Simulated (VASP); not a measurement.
```
CoTi
1.0
    2.96927     0.00000     0.00000
    0.00000     4.19918     0.00000
    0.00000     0.00000    29.59311
Ti Co
7 7
Cartesian
  0.00000   2.09959   8.45213
  0.00000   0.00000  10.59969
  0.00000   2.09959  12.70860
  0.00000   0.00000  14.79655
  0.00000   2.09959  16.88451
  0.00000   0.00000  18.99342
  0.00000   2.09959  21.14097
  1.48463   0.00000   8.72991
  1.48463   2.09959  10.57541
  1.48463   0.00000  12.71398
  1.48463   2.09959  14.79655
  1.48463   0.00000  16.87912
  1.48463   2.09959  19.01770
  1.48463   0.00000  20.86319
```

The numbers are results of PBE GGA, VASP's PBE PAW potentials (set 64) (plane waves; VASP), not measurements. Numerical set-up: PREC = Normal, 400 eV cut-off, 9×7×1 Γ-centred mesh, first-order Methfessel-Paxton smearing of 0.10 eV, potentials Ti_sv Co.

Predict the energy per atom (σ→0), band gap (on the k-mesh) with the smallest direct gap where there is one.

```
Quantity                                                     Value
------------------------  ----------------------------------------
band gap (on the k-mesh)  none (metal, semimetal or under 0.01 eV)
energy per atom (σ→0)                               -7.621 eV/atom
```

The absolute energy has meaning only against runs of the same code, potentials and settings.

The cell is a thin slab with vacuum, built from TiCo (CsCl type): (110) face. The run is not spin-polarised, so no magnetic state was tried.
